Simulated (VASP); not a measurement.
# A VASP study of LuAlP2 (PBE + rVV10): structure first, properties next

What structure does LuAlP2 take at this level, and what are its properties? The steps: rough relaxation of the start cell, relaxing cell and atoms (PBE + rVV10), density, ELF and potential (PBE + rVV10), bands along the symmetry lines (PBE + rVV10), density of states (PBE + rVV10), response to an electric field (PBE + rVV10), independent-particle dielectric function (PBE + rVV10) and bands along the symmetry lines (PBE + rVV10 + SOC). The cell is invented: it takes the structure of a Materials Project entry for AlGaP2 (space group 115 there), with some of its atoms replaced by other elements, volume scaled by an estimate. It may not be a known or stable phase.

Method: PBE with rVV10, 4f electrons in the core; plane waves and PAW (Lu_3, P, Al), in the first sound run; inputs show where later runs differ, in VASP 6.6.1.

## Step 1: Set-up

Before any relaxation, the start is as follows. Symmetry: P-4m2, No. 115, tetragonal system. The conventional cell has a = 3.884 Å, b = 3.884 Å, c = 5.482 Å, α = 90.00°, β = 90.00°, γ = 90.00°. Nearest to Lu lie 4 P at 2.38 Å. P has 2 Al at 2.38 Å and 2 Lu at 2.38 Å nearest. Nearest to Al lie 4 P at 2.38 Å. It derives from AlGaP2. it takes the structure of a Materials Project entry for AlGaP2 (space group 115 there), with some of its atoms replaced by other elements, volume scaled by an estimate. Farther neighbours are not listed.

As a file:

```
Lu P Al
1.0
     3.88391    0.00000    0.00000
     0.00000    3.88391    0.00000
     0.00000    0.00000    5.48161
Lu P Al
1 2 1
Cartesian
  0.0000 0.0000 0.0000
  0.0000 1.9420 1.3725
  1.9420 0.0000 4.1091
  1.9420 1.9420 2.7408
```

## Step 2: Rough relaxation of the start cell

The start is only an estimate, so a cheap relaxation brings it near a minimum before any careful run. PBE, the usual starting point, adds the gradient of the density. LUSE_VDW switches on a nonlocal correlation term for dispersion.

File INCAR:

```
SYSTEM = LuAlP2
PREC = Normal
ENCUT = 400
EDIFF = 1E-05
NELM = 60
ISMEAR = -1
SIGMA = 0.05
LREAL = .FALSE.
ALGO = Fast
GGA = PE
LUSE_VDW = .TRUE.
IVDW_NL = 2
BPARAM = 10
CPARAM = 0.0093
LASPH = .TRUE.
NBANDS = 17
LORBIT = 11
LWAVE = .FALSE.
LCHARG = .FALSE.
KPAR = 2
IBRION = 2
NSW = 40
ISIF = 3
EDIFFG = -0.04
```

File POSCAR:

```
LuAlP2
1.0
    3.8839130000      0.0000000000      0.0000000000
    0.0000000000      3.8839130000      0.0000000000
    0.0000000000      0.0000000000      5.4816060000
Lu P Al
1 2 1
Direct
    0.0000000000      0.0000000000      0.0000000000
    0.0000000000      0.5000000000      0.2503912000
    0.5000000000      0.0000000000      0.7496088000
    0.5000000000      0.5000000000      0.5000000000
```

File KPOINTS:

```
Automatic mesh
0
Gamma
4 4 3
0 0 0
```

The projector-augmented-wave data sets are Lu_3, P and Al (PBE family, release 64).

Run with:

```bash
$ mpirun -np 2 vasp_std
```

The program printed:

```text
[banner, memory and clock lines left out]
running    2 mpi-ranks, on    1 nodes
 distrk:  each k-point on    1 cores,    2 groups
 distr:  one band on    1 cores,    1 groups

 POSCAR found type information on POSCAR LuP Al
 POSCAR found :  3 types and       4 ions
|                                                                             |
|               ----> ADVICE to this user running VASP <----                  |
|                                                                             |
|     You have switched on vdW-DFT.                                           |
|     This routine was written and supplied by Jiri Klimes. We recommend      |
|     that you carefully read and cite the following publications:            |
|       J. Klimes, D.R. Bowler, A. Michelides                                 |
|          J. Phys.: Cond Matt. 22 022201 (2010)                              |
|       J. Klimes, D.R. Bowler, A. Michelides                                 |
|          Phys. Rev. B. 83, 195131 (2011)                                    |
|     and references therein.                                                 |
|                                                                             |

 LDA part: xc-table for (Slater+PW92), standard interpolation
 POSCAR, INCAR and KPOINTS ok, starting setup
 FFT: planning ... GRIDC
 FFT: planning ... GRID_SOFT
 FFT: planning ... GRID
 WAVECAR not read
 entering main loop
       N       E                     dE             d eps       ncg     rms          rms(c)
Total rVV10 correction in eV:      0.5659705    28.3492747
Total rVV10 correction in eV:      0.5659705    28.3492747
DAV:   1     0.749053492349E+02    0.74905E+02   -0.85542E+03   600   0.104E+03
DAV:   2    -0.160529340001E+02   -0.90958E+02   -0.87712E+02   693   0.444E+02
DAV:   3    -0.208931701126E+02   -0.48402E+01   -0.47660E+01   669   0.115E+02
DAV:   4    -0.209972149467E+02   -0.10404E+00   -0.10347E+00   694   0.127E+01
DAV:   5    -0.209987703374E+02   -0.15554E-02   -0.15547E-02   640   0.922E-01    0.370E+01
Total rVV10 correction in eV:      0.6035381    28.3492775
Total rVV10 correction in eV:      0.6035381    28.3492775
RMM:   6    -0.197609907006E+02    0.12378E+01   -0.21877E+00   538   0.105E+01    0.217E+01
Total rVV10 correction in eV:      0.6557134    28.3492774
Total rVV10 correction in eV:      0.6557134    28.3492774
RMM:   7    -0.197121664314E+02    0.48824E-01   -0.23268E+00   540   0.972E+00    0.257E+00
Total rVV10 correction in eV:      0.6524871    28.3492772
Total rVV10 correction in eV:      0.6524871    28.3492772
RMM:   8    -0.196467198990E+02    0.65447E-01   -0.37623E-01   541   0.557E+00    0.514E-01
Total rVV10 correction in eV:      0.6558604    28.3492773
Total rVV10 correction in eV:      0.6558604    28.3492773
RMM:   9    -0.196452873467E+02    0.14326E-02   -0.19412E-02   542   0.122E+00    0.236E-01
Total rVV10 correction in eV:      0.6563091    28.3492773
Total rVV10 correction in eV:      0.6563091    28.3492773
RMM:  10    -0.196453264741E+02   -0.39127E-04   -0.30010E-03   543   0.409E-01    0.770E-02
Total rVV10 correction in eV:      0.6568208    28.3492773
Total rVV10 correction in eV:      0.6568208    28.3492773
RMM:  11    -0.196453668268E+02   -0.40353E-04   -0.61825E-04   517   0.218E-01    0.319E-02
Total rVV10 correction in eV:      0.6570232    28.3492773
Total rVV10 correction in eV:      0.6570232    28.3492773
RMM:  12    -0.196453719763E+02   -0.51494E-05   -0.10356E-04   396   0.146E-01    0.231E-02
Total rVV10 correction in eV:      0.6570796    28.3492773
Total rVV10 correction in eV:      0.6570796    28.3492773
RMM:  13    -0.196453730173E+02   -0.10410E-05   -0.20939E-05   355   0.141E-01
Total rVV10 correction in eV:      0.6572021    28.3492773
Total rVV10 correction in eV:      0.6572021    28.3492773
Total rVV10 correction in eV:      0.6572130    28.3492773
Total rVV10 correction in eV:      0.6572130    28.3492773
   1 F= -.19645373E+02 E0= -.19645349E+02  d E =-.196454E+02
 curvature:   0.00 expect dE= 0.000E+00 dE for cont linesearch  0.000E+00
 trial: gam= 0.00000 g(F)=  0.110E+01 g(S)=  0.425E+01 ort = 0.000E+00 (trialstep = 0.100E+01)
 search vector abs. value=  0.535E+01
 bond charge predicted
       N       E                     dE             d eps       ncg     rms          rms(c)
Total rVV10 correction in eV:      0.6689934    28.3492773
Total rVV10 correction in eV:      0.6689934    28.3492773
DAV:   1    -0.262663586208E+02   -0.66210E+01   -0.17432E+02   612   0.236E+02    0.253E+01
Total rVV10 correction in eV:      0.7255391    28.3492776
Total rVV10 correction in eV:      0.7255391    28.3492776
RMM:   2    -0.220987632941E+02    0.41676E+01   -0.10636E+01   541   0.428E+01    0.137E+01
Total rVV10 correction in eV:      0.8056258    28.3492775
Total rVV10 correction in eV:      0.8056258    28.3492775
RMM:   3    -0.203132730100E+02    0.17855E+01   -0.93570E+00   533   0.292E+01    0.175E+00
Total rVV10 correction in eV:      0.8069264    28.3492772
Total rVV10 correction in eV:      0.8069264    28.3492772
RMM:   4    -0.204516804399E+02   -0.13841E+00   -0.21592E+00   559   0.924E+00    0.157E+00
Total rVV10 correction in eV:      0.7990732    28.3492771
Total rVV10 correction in eV:      0.7990732    28.3492771
RMM:   5    -0.204334264936E+02    0.18254E-01   -0.35270E-01   585   0.428E+00    0.807E-01
Total rVV10 correction in eV:      0.8031996    28.3492772
Total rVV10 correction in eV:      0.8031996    28.3492772
RMM:   6    -0.204351090420E+02   -0.16825E-02   -0.67239E-02   535   0.240E+00    0.561E-01
Total rVV10 correction in eV:      0.8040446    28.3492772
Total rVV10 correction in eV:      0.8040446    28.3492772
RMM:   7    -0.204386298803E+02   -0.35208E-02   -0.28238E-02   595   0.948E-01    0.252E-01
Total rVV10 correction in eV:      0.8035794    28.3492772
Total rVV10 correction in eV:      0.8035794    28.3492772
RMM:   8    -0.204391338001E+02   -0.50392E-03   -0.76275E-03   570   0.419E-01    0.634E-02
Total rVV10 correction in eV:      0.8037709    28.3492772
Total rVV10 correction in eV:      0.8037709    28.3492772
RMM:   9    -0.204393752464E+02   -0.24145E-03   -0.24757E-03   532   0.208E-01    0.447E-02
Total rVV10 correction in eV:      0.8038483    28.3492772
Total rVV10 correction in eV:      0.8038483    28.3492772
RMM:  10    -0.204394368051E+02   -0.61559E-04   -0.62231E-04   481   0.185E-01    0.100E-02
Total rVV10 correction in eV:      0.8038197    28.3492772
Total rVV10 correction in eV:      0.8038197    28.3492772
RMM:  11    -0.204394586512E+02   -0.21846E-04   -0.25699E-04   415   0.120E-01    0.119E-02
Total rVV10 correction in eV:      0.8037992    28.3492772
Total rVV10 correction in eV:      0.8037992    28.3492772
RMM:  12    -0.204394658543E+02   -0.72031E-05   -0.69441E-05   412   0.154E-01
Total rVV10 correction in eV:      0.8037664    28.3492772
Total rVV10 correction in eV:      0.8037664    28.3492772
Total rVV10 correction in eV:      0.8038068    28.3492772
Total rVV10 correction in eV:      0.8038068    28.3492772
   2 F= -.20439466E+02 E0= -.20439461E+02  d E =-.794093E+00
[... from here on, the cycles between the ionic steps are left out ...]
   3 F= -.21024301E+02 E0= -.21024301E+02  d E =-.137893E+01
   4 F= -.21025074E+02 E0= -.21025074E+02  d E =-.137970E+01
   5 F= -.21024881E+02 E0= -.21024881E+02  d E =-.137951E+01
   6 F= -.21087675E+02 E0= -.21087675E+02  d E =-.627940E-01
   7 F= -.21109245E+02 E0= -.21109245E+02  d E =-.843638E-01
   8 F= -.21109280E+02 E0= -.21109279E+02  d E =-.843985E-01
   9 F= -.21113104E+02 E0= -.21113104E+02  d E =-.382447E-02
  10 F= -.21113373E+02 E0= -.21113372E+02  d E =-.409284E-02
  11 F= -.21115480E+02 E0= -.21115479E+02  d E =-.210735E-02
  12 F= -.21116425E+02 E0= -.21116424E+02  d E =-.305203E-02
  13 F= -.21115666E+02 E0= -.21115664E+02  d E =-.229353E-02
  14 F= -.21116574E+02 E0= -.21116573E+02  d E =-.320140E-02
 curvature:  -0.17 expect dE=-0.300E-04 dE for cont linesearch -0.619E-06
 ZBRENT: interpolating
 opt :   2.5381  next Energy=   -21.116581 (dE=-0.321E-02)
 bond charge predicted
       N       E                     dE             d eps       ncg     rms          rms(c)
Total rVV10 correction in eV:      0.7308340    28.3492745
Total rVV10 correction in eV:      0.7308340    28.3492745
DAV:   1    -0.211165958399E+02   -0.23633E-04   -0.14038E-03   678   0.443E-01    0.262E-02
Total rVV10 correction in eV:      0.7307796    28.3492747
Total rVV10 correction in eV:      0.7307796    28.3492747
RMM:   2    -0.211165850956E+02    0.10744E-04   -0.14336E-05   252   0.429E-02    0.154E-02
Total rVV10 correction in eV:      0.7307136    28.3492747
Total rVV10 correction in eV:      0.7307136    28.3492747
RMM:   3    -0.211165784252E+02    0.66704E-05   -0.72046E-07   250   0.848E-02
Total rVV10 correction in eV:      0.7307053    28.3492747
Total rVV10 correction in eV:      0.7307053    28.3492747
Total rVV10 correction in eV:      0.7307071    28.3492747
Total rVV10 correction in eV:      0.7307071    28.3492747
  15 F= -.21116578E+02 E0= -.21116577E+02  d E =-.320580E-02
 curvature:  -1.99 expect dE=-0.299E-03 dE for cont linesearch -0.135E-06
 trial: gam=-0.00679 g(F)=  0.147E-03 g(S)=  0.373E-05 ort = 0.150E-04 (trialstep = 0.134E+01)
 search vector abs. value=  0.150E-03
 reached required accuracy - stopping structural energy minimisation
```

It took 4.8 min on 2 MPI ranks of AMD EPYC 7R43, shared host; peak memory 0.36 GiB.

Lines that name or quote the potential files are left out of all logs, and their timing lines are given in words.

OUTCAR, selected parts (step 2):

```text
ion  position               nearest neighbor table
   1  0.000  0.000  0.000-   2 2.38   3 2.38   2 2.38   3 2.38
   2  0.000  0.500  0.250-   4 2.38   4 2.38   1 2.38   1 2.38
   3  0.500  0.000  0.750-   4 2.38   4 2.38   1 2.38   1 2.38
   4  0.500  0.500  0.500-   2 2.38   3 2.38   3 2.38   2 2.38

  LATTYP: Found a simple tetragonal cell.
 ALAT       =     3.8839130000
 C/A-ratio  =     1.4113616860

 Subroutine GETGRP returns: Found  8 space group operations
 (whereof  8 operations were pure point group operations)

The static configuration has the point symmetry D_2d.

 Found     12 irreducible k-points:

   k-points           NKPTS =     12   k-points in BZ     NKDIM =     12   number of bands    NBANDS=     17

   dimension x,y,z NGX =    20 NGY =   20 NGZ =   28
   dimension x,y,z NGXF=    40 NGYF=   40 NGZF=   56

   ENCUT  =  400.0 eV  29.40 Ry    5.42 a.u.   6.33  6.33  8.94*2*pi/ulx,y,z

   NELECT =      22.0000    total number of electrons

 k-points in reciprocal lattice and weights: Automatic mesh
   0.00000000  0.00000000  0.00000000       0.021
   0.25000000  0.00000000  0.00000000       0.083
   0.50000000  0.00000000  0.00000000       0.042
   0.25000000  0.25000000  0.00000000       0.083
   0.50000000  0.25000000  0.00000000       0.083
   0.50000000  0.50000000  0.00000000       0.021
   0.00000000  0.00000000  0.33333333       0.042
   0.25000000  0.00000000  0.33333333       0.167
   0.50000000  0.00000000  0.33333333       0.083
   0.25000000  0.25000000  0.33333333       0.167
   0.50000000  0.25000000  0.33333333       0.167
   0.50000000  0.50000000  0.33333333       0.042

 average (electrostatic) potential at core
       1 -31.7617       2 -83.8346       3 -83.8346       4 -77.0228

 E-fermi :   3.3876

 k-point     1 :       0.0000    0.0000    0.0000
  band No.  band energies     occupation
    ...
      7       1.4794      2.00000
      8       1.4794      2.00000
      9       2.1379      2.00000
     10       2.3951      2.00000
     11       2.3951      2.00000
     12       4.1044      0.00000
     13       4.2047      0.00000
     14       6.4665      0.00000
     15       7.3256      0.00000
     16       8.0691      0.00000
    ...

 k-point     2 :       0.2500    0.0000    0.0000
  band No.  band energies     occupation
    ...
      7       0.2203      2.00000
      8       1.4460      2.00000
      9       1.6241      2.00000
     10       2.0839      2.00000
     11       2.5093      2.00000
     12       4.5692      0.00000
     13       5.9314      0.00000
     14       6.7902      0.00000
     15       7.3628      0.00000
     16       7.8312      0.00000
    ...

 k-point     3 :       0.5000    0.0000    0.0000
  band No.  band energies     occupation
    ...
      7       0.4000      2.00000
      8       1.1409      2.00000
      9       1.5738      2.00000
     10       1.7840      2.00000
     11       2.6249      2.00000
     12       5.6380      0.00000
     13       5.8080      0.00000
     14       6.5019      0.00000
     15       6.6462      0.00000
     16       7.4876      0.00000
    ...

  Total        0.0124331      0.0124331      0.0001275      0.0000000      0.0000000      0.0000000
  in kB        0.2014483      0.2014483      0.0020661      0.0000000      0.0000000      0.0000000
  external PRESSURE =       0.1349876 kB  Pullay stress =       0.0000000 kB

  energy-cutoff  :      400.00
  volume of cell :       98.88
      direct lattice vectors                 reciprocal lattice vectors
     4.061408735  0.000000000  0.000000000     0.246219986  0.000000000 -0.000000000
     0.000000000  4.061408735  0.000000000     0.000000000  0.246219986  0.000000000
     0.000000000  0.000000000  5.994782906    -0.000000000  0.000000000  0.166811712

 POSITION                                       TOTAL-FORCE (eV/Angst)
 -----------------------------------------------------------------------------------
      0.00000      4.06141      0.00000         0.000000      0.000000      0.000000
      0.00000      2.03070      1.68964        -0.000000      0.000000     -0.038984
      2.03070      4.06141      4.30515         0.000000     -0.000000      0.038984
      2.03070      2.03070      2.99739         0.000000     -0.000000      0.000000
 -----------------------------------------------------------------------------------
    total drift:                               -0.000000      0.000000     -0.000000

  FREE ENERGIE OF THE ION-ELECTRON SYSTEM (eV)
  ---------------------------------------------------
  free  energy   TOTEN  =       -21.1165784252 eV

  energy  without entropy=      -21.1165758020  energy(sigma->0) =      -21.11657711

 reached required accuracy - stopping structural energy minimisation

 total charge
# of ion       s       p       d       tot
------------------------------------------
    1        0.435   6.571   1.000   8.007
    2        1.016   1.581   0.000   2.596
    3        1.016   1.581   0.000   2.596
    4        0.383   0.347   0.000   0.729
--------------------------------------------------
tot          2.850  10.079   1.000  13.929

[... 3 further parts left out ...]
```

CONTCAR:

```
LuAlP2
   1.00000000000000
     4.0614087346507892    0.0000000000000000    0.0000000000000000
     0.0000000000000000    4.0614087346507892    0.0000000000000000
     0.0000000000000000    0.0000000000000000    5.9947829060348914
  Lu              P               Al
     1     2     1
Direct
     0.0000000000000000    1.0000000000000000    0.0000000000000000
     0.0000000000000000    0.5000000000000000    0.2818513043064027
     0.5000000000000000    1.0000000000000000    0.7181486956935974
     0.5000000000000000    0.5000000000000000    0.5000000000000000
```

The data set Lu_3 holds the 4f electrons frozen in the core, so no f bands or f moments appear. The gap is read on the k-mesh alone, so it is an upper bound where the band edges lie off the mesh. This relaxation is a rough one on cheap settings, only to bring the start near its minimum. After so large a change of volume the plane waves of the start cell no longer fit, so the final stress carries a basis-set error. The run keeps the 8 symmetry operations of its start, so it cannot find a distortion of lower symmetry.

Relaxation path:

```tsv
step	energy less that of the first step (eV)	largest force (eV/Å)	pressure (GPa)	volume (Å³)
1	0.0000	3.3725	20.99	82.69
2	-0.7941	0.2441	-8.95	119.53
3	-1.3789	0.7826	-1.49	102.49
4	-1.3797	0.8214	-1.25	102.02
5	-1.3795	0.8555	-0.98	101.61
6	-1.4423	0.4644	-0.24	99.91
7	-1.4639	0.0149	0.69	98.17
8	-1.4639	0.0284	0.68	98.25
9	-1.4677	0.0945	-0.40	99.60
10	-1.4680	0.0670	-0.23	99.32
11	-1.4701	0.0556	-0.10	99.14
12	-1.4711	0.0439	-0.02	98.99
13	-1.4703	0.0238	0.14	98.66
14	-1.4712	0.0406	0.03	98.91
15	-1.4712	0.0390	0.01	98.88
```

```tsv
conventional cell, symmetrised	before	after	change
a (Å)	3.884	4.061	+4.6 %
b (Å)	3.884	4.061	+4.6 %
c (Å)	5.482	5.995	+9.4 %
volume (Å³/atom)	20.67	24.72	+19.6 %
```

The atoms that moved most (Å, as changes of fractional coordinates times the final cell):

```tsv
atom	dx	dy	dz	length
P2	0.000	0.000	0.189	0.189
P3	0.000	0.000	-0.189	0.189
```

The relaxed structure:

```
Lu P Al
1.0
     4.06141    0.00000    0.00000
     0.00000    4.06141    0.00000
     0.00000    0.00000    5.99478
Lu P Al
1 2 1
Direct
  0.00000 0.00000 0.00000
  0.00000 0.50000 0.28185
  0.50000 0.00000 0.71815
  0.50000 0.50000 0.50000
```

A gap read on the k-mesh alone can miss the band edges.

This step gave:

```
electrons                       : 22
bands                           : 17
irreducible k-points            : 12
symmetry operations             : 8
free energy (TOTEN)             : -21.12 eV
Fermi energy                    : 3.388 eV
pressure                        : 0.01350 GPa
metallic                        : no
valence top at k                : 0.5, 0.5, 0
conduction bottom at k          : 0.5, 0.5, 0
least direct gap at k           : 0.5, 0.5, 0
SCF cycles over all ionic steps : 100
gap on the k-mesh               : 1.077 eV
least direct gap on the k-mesh  : 1.077 eV
```

It ends with a largest force of 0.039 eV/Å and a pressure of 0.01 GPa.

[end of part 1 of 6]

[Lines on the potential files, build, host, timing and source positions are cut from VASP's logs without a mark.]

[Logs are printed without paths, hosts, clocks, repeated set-up lines and the standing remarks that a program may print on its own settings, such as how far it seeks lower states.]

[Hosts, paths, dates, database ids (printed as entryN), source tags and the programs' standing remarks are cut or masked in the printed files.]

[A measured line is paired with the nearest computed mode of its activity, which favours agreement.]

[In band tables of VASP the shares of atoms and orbitals are scaled to a sum of 1 inside the atoms' spheres.]
